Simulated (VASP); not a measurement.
Here is the system:

```
Co
1.0
    2.46557     0.00000     0.00000
   -1.23279     2.13525     0.00000
    0.00000     0.00000     4.01068
Co
2
Direct
  0.33333   0.66667   0.25000
  0.66667   0.33333   0.75000
```

All values below come from PBE GGA, VASP's PBE PAW potentials (set 64) (plane waves; VASP). Numerical set-up: 300 eV cut-off, 20×20×11 Γ-centred mesh, Gaussian smearing of 0.14 eV, potentials Co.

At this cut-off the stress carries a Pulay error, which pulls relaxed volumes low. Energy and stress use the plane-wave basis of the starting cell. The run has a spin-polarised start.

### Question
The ions, cell shape and volume are relaxed. What does this cell relax into?

### Answer

```
Co
1.0
    2.48799     0.00000     0.00000
   -1.24400     2.15467     0.00000
    0.00000     0.00000     4.02423
Co
2
Direct
  0.33333   0.66667   0.25000
  0.66667   0.33333   0.75000
```
Space group P6_3/mmc (194), at a tolerance of 0.03 Å. The cell ends with 3.20 μB, on the sites 1.62 1.62 μB.

### Question
How do energy and volume change from the first to the last step?

### Answer
The energy (σ→0) changes by -4.0 meV/atom and the volume by +2.2 %, in 5 ionic steps.

```json
[
 {"step": "1", "E(σ→0) (eV)": "-14.0834", "max force (eV/Å)": "0.000", "pressure (GPa)": "5.20", "volume (Å³)": "21.11"},
 {"step": "2", "E(σ→0) (eV)": "-14.0798", "max force (eV/Å)": "0.000", "pressure (GPa)": "-5.89", "volume (Å³)": "22.18"},
 {"step": "3", "E(σ→0) (eV)": "-14.0912", "max force (eV/Å)": "0.000", "pressure (GPa)": "-0.16", "volume (Å³)": "21.59"},
 {"step": "4", "E(σ→0) (eV)": "-14.0912", "max force (eV/Å)": "0.000", "pressure (GPa)": "0.00", "volume (Å³)": "21.58"},
 {"step": "5", "E(σ→0) (eV)": "-14.0914", "max force (eV/Å)": "0.000", "pressure (GPa)": "0.07", "volume (Å³)": "21.57"}
]
```

The structure comes from a computed database's Co entry; how it stands against other phases isn't given here. This run relaxes it. Symmetry was kept, so distortions that lower it aren't found. The run is one of a series of settings (EDIFFG = -0.01, IBRION = 2, ISIF = 3, NSW = 50 against the base run), some of them coarse on purpose.
